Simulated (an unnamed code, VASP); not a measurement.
**Pt (321) in two plane-wave programs**

One calculation is typed for both programs; each brings its own data sets. How far apart do they land? Of the first pair: The structure shown is the start of the unnamed-code relaxation below; VASP solves that cell, so the two are compared at the walk's first step.

Main program and level: unnamed code; plane waves, with VASP 6.6.1 beside it; PBE with D3(BJ).

### Step 1. The starting structure

The cell holds 24 atoms: 24 Pt. Its edges and angles: a = 4.811 Å, b = 6.211 Å, c = 28.073 Å, α = 90.0°, β = 90.0°, γ = 105.0°. Vacuum lies along c.

### Step 2. The unnamed code: relaxation, PBE with D3(BJ)

The unnamed code runs on its default PAW (the set named soft_2) files.

The two programs are compared at the cell with which this relaxation starts, whose forces are those of its first step.

input.yaml reads:

```yaml
crystal:
  lattice:
    - [4.8110331957, 0.0, 0.0]
    - [-1.6036777319, 6.0004126316, 0.0]
    - [0.0, 0.0, 28.0733154091]
  atoms:
    - { symbol: Pt, position: [0.8571428571, 0.5714285714, 0.284968123] }
    - { symbol: Pt, position: [0.2857142857, 0.3571428571, 0.3036665471] }
    - { symbol: Pt, position: [0.7142857143, 0.1428571429, 0.3223649712] }
    - { symbol: Pt, position: [0.1428571429, 0.9285714286, 0.3410633953] }
    - { symbol: Pt, position: [0.5714285714, 0.7142857143, 0.3597618194] }
    - { symbol: Pt, position: [0.0, 0.5, 0.3784602435] }
    - { symbol: Pt, position: [0.4285714286, 0.2857142857, 0.3971586676] }
    - { symbol: Pt, position: [0.8571428571, 0.0714285714, 0.4158570916] }
    - { symbol: Pt, position: [0.2857142857, 0.8571428571, 0.4345555157] }
    - { symbol: Pt, position: [0.7142857143, 0.6428571429, 0.4532539398] }
    - { symbol: Pt, position: [0.1428571429, 0.4285714286, 0.4719523639] }
    - { symbol: Pt, position: [0.5714285714, 0.2142857143, 0.490650788] }
    - { symbol: Pt, position: [0.0, 0.0, 0.509349212] }
    - { symbol: Pt, position: [0.4285714286, 0.7857142857, 0.5280476361] }
    - { symbol: Pt, position: [0.8571428571, 0.5714285714, 0.5467460602] }
    - { symbol: Pt, position: [0.2857142857, 0.3571428571, 0.5654444843] }
    - { symbol: Pt, position: [0.7142857143, 0.1428571429, 0.5841429084] }
    - { symbol: Pt, position: [0.1428571429, 0.9285714286, 0.6028413324] }
    - { symbol: Pt, position: [0.5714285714, 0.7142857143, 0.6215397565] }
    - { symbol: Pt, position: [0.0, 0.5, 0.6402381806] }
    - { symbol: Pt, position: [0.4285714286, 0.2857142857, 0.6589366047] }
    - { symbol: Pt, position: [0.8571428571, 0.0714285714, 0.6776350288] }
    - { symbol: Pt, position: [0.2857142857, 0.8571428571, 0.6963334529] }
    - { symbol: Pt, position: [0.7142857143, 0.6428571429, 0.715031877] }
hamiltonian:
  xc: pbe
  dispersion: d3bj
kpoints:
  mp_grid: { grid: [8, 6, 1] }
scf:
  occupations: { method: methfessel_paxton, width: 0.1 }
  convergence: { dr2_threshold: 1.0e-09 }
efield:
  axis: 3
  dipole_correction: true
relax:
  f_tol: 0.01
  max_steps: 40
  constraints: [{ sites: [11, 12] }]
output:
  write_potential: true
  write_density: true
  volumetric_format: npy
```

The run is started by

```sh
> dft run input.yaml --threads 8 --pin off --max-ram 24576MiB --backend cpu --events-out ev --progress --plain --runs-dir out
```

Numbers of over 12 decimals in the logs are rounded to 6 here.

The log of the run:

```text
Engine: dft, x86_64-unknown-linux-gnu
Pseudopotentials: kind: paw
Pseudopotential: Pt, paw, valence charge 18, recommended cutoff 420 eV (normal), Pt.paw
Functional definition: PBE
  parameter kappa = 0.804
  parameter beta = 0.066725
  exchange = pbe_x(kappa = kappa, mu = beta*pi^2/3)
  correlation = pbe_c(beta = beta)
Crystal: 24 atoms, lattice volume = 810.426 Å³
Basis set: ecut = 420 eV, 15833 PW (Γ), exchange–correlation on 72×90×384 points (8 copies of the dense FFT grid, shifted against one another)
Bands: 260, of which v1, the nominal top of the filled ones, is band 216 counted from 1 (215 counted from 0)
Symmetry: 1 space group operations
k-points: 26 of 48 (time reversal used)
Non-local potential: Pt, projectors of the file, l = 0: 3, l = 1: 2, l = 2: 2, l = 3: 1
PAW form: soft (Blöchl's): semilocal exchange-correlation on the pseudo side does not see the compensation charge
PAW one-centre angular grid: Pt, 590 points (default); XC on 64 Gauss nodes
Initial density: superposition of atomic densities (neutral atoms: chi_scale 0, normalization atom), corrected by the library's trained network
Initial wavefunctions: pseudopotential atomic-orbital guess
Functional: x = pbe(κ = 0.804, μ = 0.219515), c = pbe(β = 0.066725)
SCF iter   1: F=—  HF=-300560.561067 eV  |F-HF|=—  |Δ(HF+E_count)|=         —  Δρ=1.50e-2  dr2=2.50e1  ethr=1.77e-3  p=-0.000 e·Å  D=-1.13e-12 V/Å  ΔV_dip=0.00 eV  dr2_dipole=3.21e-8  V_vac-E_F(+/−)=4.89/4.89 eV  ⟨swp⟩=7.8  Hψ=28383  notcnv=0  defer=428
efield: sawtooth ramp at fractional position 0.9500 (placed from the atoms, in the widest stretch of the axis that holds none; the zero of the levels goes with the place), width 0.1000; the density the first Hamiltonian is built on has a dipole p = -0.000 e·Å; the dipole correction subtracts the counter field D = -1.13e-12 V/Å, which shifts the + side's vacuum level by +0.00 eV against the − side's; the planar-averaged density in the ramp window peaks in size at 9.3e-6 e/Å³
preconditioner: auto → LDOS  [metal: Δε(μ)=0.002 eV  Ē_g=7.418 eV  σ=0.100 eV  W_gap=0.02  n_scr=200 (ndim 8)  ℏωp=20.2 eV  f_vac=0.501  D(μ)=54.75/eV (n_scr^D=592)  β→1.0]
SCF iter   2: F=—  HF=-300560.262100 eV  |F-HF|=—  |Δ(HF+E_count)|=   2.99e-1  S|Δr|=    0.00e0  Δρ=6.15e-3  dr2=1.83e0  ethr=1.77e-3  p=0.000 e·Å  D=1.04e-5 V/Å  ΔV_dip=-0.00 eV  dr2_dipole=1.57e-6  V_vac-E_F(+/−)=5.31/5.31 eV  ⟨swp⟩=1.0  Hψ=7774  notcnv=0  defer=556
SCF iter   3: F=—  HF=-300560.258131 eV  |F-HF|=—  |Δ(HF+E_count)|=   3.97e-3  S|Δr|=    0.00e0  Δρ=3.24e-3  dr2=3.50e-1  ethr=4.24e-4  p=-0.000 e·Å  D=-5.54e-6 V/Å  ΔV_dip=0.00 eV  dr2_dipole=1.07e-6  V_vac-E_F(+/−)=5.25/5.25 eV  ⟨swp⟩=1.8  Hψ=6150  notcnv=0  defer=665
SCF iter   4: F=—  HF=-300560.231695 eV  |F-HF|=—  |Δ(HF+E_count)|=   2.64e-2  S|Δr|=    0.00e0  Δρ=6.24e-4  dr2=7.82e-3  ethr=8.10e-5  p=-0.000 e·Å  D=-3.58e-7 V/Å  ΔV_dip=0.00 eV  dr2_dipole=6.21e-9  V_vac-E_F(+/−)=5.33/5.33 eV  ⟨swp⟩=1.9  Hψ=8289  notcnv=0  defer=665
SCF iter   5: F=—  HF=-300560.231947 eV  |F-HF|=—  |Δ(HF+E_count)|=   2.52e-4  S|Δr|=    0.00e0  Δρ=3.43e-4  dr2=2.38e-3  ethr=1.81e-6  p=0.000 e·Å  D=3.34e-7 V/Å  ΔV_dip=-0.00 eV  dr2_dipole=8.46e-10  V_vac-E_F(+/−)=5.32/5.32 eV  ⟨swp⟩=2.5  Hψ=10142  notcnv=0  defer=665
SCF iter   6: F=—  HF=-300560.231821 eV  |F-HF|=—  |Δ(HF+E_count)|=   1.27e-4  S|Δr|=    0.00e0  Δρ=1.77e-4  dr2=7.91e-4  ethr=5.52e-7  p=-0.000 e·Å  D=-5.47e-7 V/Å  ΔV_dip=0.00 eV  dr2_dipole=1.64e-9  V_vac-E_F(+/−)=5.32/5.32 eV  ⟨swp⟩=2.3  Hψ=8728  notcnv=0  defer=665
SCF iter   7: F=—  HF=-300560.231820 eV  |F-HF|=—  |Δ(HF+E_count)|=   9.47e-7  S|Δr|=    0.00e0  Δρ=8.76e-5  dr2=1.44e-4  ethr=1.83e-7  p=0.000 e·Å  D=4.02e-7 V/Å  ΔV_dip=-0.00 eV  dr2_dipole=2.05e-9  V_vac-E_F(+/−)=5.33/5.33 eV  ⟨swp⟩=2.0  Hψ=8250  notcnv=0  defer=665
SCF iter   8: F=—  HF=-300560.231819 eV  |F-HF|=—  |Δ(HF+E_count)|=   1.93e-7  S|Δr|=    0.00e0  Δρ=3.06e-5  dr2=2.18e-5  ethr=3.34e-8  p=-0.000 e·Å  D=-3.33e-7 V/Å  ΔV_dip=0.00 eV  dr2_dipole=7.34e-15  V_vac-E_F(+/−)=5.33/5.33 eV  ⟨swp⟩=2.0  Hψ=8704  notcnv=0  defer=665
SCF iter   9: F=—  HF=-300560.233050 eV  |F-HF|=—  |Δ(HF+E_count)|=   1.23e-3  S|Δr|=    0.00e0  Δρ=1.55e-5  dr2=4.23e-6  ethr=5.06e-9  p=0.000 e·Å  D=2.17e-7 V/Å  ΔV_dip=-0.00 eV  dr2_dipole=7.66e-12  V_vac-E_F(+/−)=5.33/5.33 eV  ⟨swp⟩=2.2  Hψ=9543  notcnv=0  defer=567
SCF iter  10: F=—  HF=-300560.233050 eV  |F-HF|=—  |Δ(HF+E_count)|=   2.52e-7  S|Δr|=    0.00e0  Δρ=9.13e-6  dr2=1.73e-6  ethr=9.80e-10  p=-0.000 e·Å  D=-5.10e-8 V/Å  ΔV_dip=0.00 eV  dr2_dipole=1.12e-13  V_vac-E_F(+/−)=5.33/5.33 eV  ⟨swp⟩=2.0  Hψ=8782  notcnv=0  defer=567
SCF iter  11: F=—  HF=-300560.233050 eV  |F-HF|=—  |Δ(HF+E_count)|=   3.42e-8  S|Δr|=    0.00e0  Δρ=5.42e-6  dr2=6.27e-7  ethr=4.00e-10  p=0.000 e·Å  D=3.42e-8 V/Å  ΔV_dip=-0.00 eV  dr2_dipole=3.03e-13  V_vac-E_F(+/−)=5.33/5.33 eV  ⟨swp⟩=1.8  Hψ=7084  notcnv=0  defer=567
[...]
k-point 2: bands = [... 212 lower, 7.2320, 7.3229, 7.3662, 7.4142, 7.4761, 7.5477, 7.5565, 7.5802, ... 40 higher]
  k-point 25: bands = [... 212 lower, 7.3200, 7.3259, 7.3391, 7.3784, 7.4290, 7.5272, 7.5848, 7.6924, ... 40 higher]
--- Relaxed structure (5 steps of the walk, 5 accepted, 0 SCFs on fresh bases) ---
  F+E_penalty+E_count = -300560.81401490 eV   max|allowed force component| = 7.266e-3 eV/Å
  atoms:
    - { symbol: Pt, position: [0.849426, 0.547028, 0.291640] }
    - { symbol: Pt, position: [0.280122, 0.346620, 0.305797] }
    - { symbol: Pt, position: [0.713295, 0.130330, 0.321124] }
    - { symbol: Pt, position: [0.142032, 0.919942, 0.334955] }
    - { symbol: Pt, position: [0.560767, 0.717625, 0.356809] }
    - { symbol: Pt, position: [-0.00179726, 0.503130, 0.381286] }
    - { symbol: Pt, position: [0.429468, 0.281911, 0.397841] }
    - { symbol: Pt, position: [0.861947, 0.066887, 0.415231] }
    - { symbol: Pt, position: [0.289401, 0.858419, 0.434383] }
    - { symbol: Pt, position: [0.709792, 0.645007, 0.453469] }
    - { symbol: Pt, position: [0.139360, 0.428967, 0.471607] }
    - { symbol: Pt, position: [0.5714285714, 0.2142857143, 0.490650788] }
    - { symbol: Pt, position: [0.0, 0.0, 0.509349212] }
    - { symbol: Pt, position: [0.432068, 0.785319, 0.528393] }
    - { symbol: Pt, position: [0.861637, 0.569279, 0.546531] }
    - { symbol: Pt, position: [0.282028, 0.355867, 0.565617] }
    - { symbol: Pt, position: [0.709482, 0.147399, 0.584769] }
    - { symbol: Pt, position: [0.141961, 0.932375, 0.602159] }
    - { symbol: Pt, position: [0.573226, 0.711156, 0.618714] }
    - { symbol: Pt, position: [0.010661, 0.496660, 0.643191] }
    - { symbol: Pt, position: [0.429396, 0.294343, 0.665045] }
    - { symbol: Pt, position: [0.858134, 0.083955, 0.678876] }
    - { symbol: Pt, position: [0.291307, 0.867666, 0.694203] }
    - { symbol: Pt, position: [0.722003, 0.667258, 0.708360] }
```

Elapsed: 8 min, on 8 threads of AMD EPYC 7B13 (Zen 3), shared host; peak memory 8.8 GiB.

[end of part 1 of 2]

[Lines on the potential files, build, host, timing and source positions are cut from VASP's logs without a mark.]

[Logs are printed without paths, hosts, clocks, repeated set-up lines and the standing remarks that a program may print on its own settings, such as how far it seeks lower states.]

[Hosts, paths, dates, database ids (printed as entryN), source tags and the programs' standing remarks are cut or masked in the printed files.]

[VASP runs that did not converge can be left out without a line of their own.]
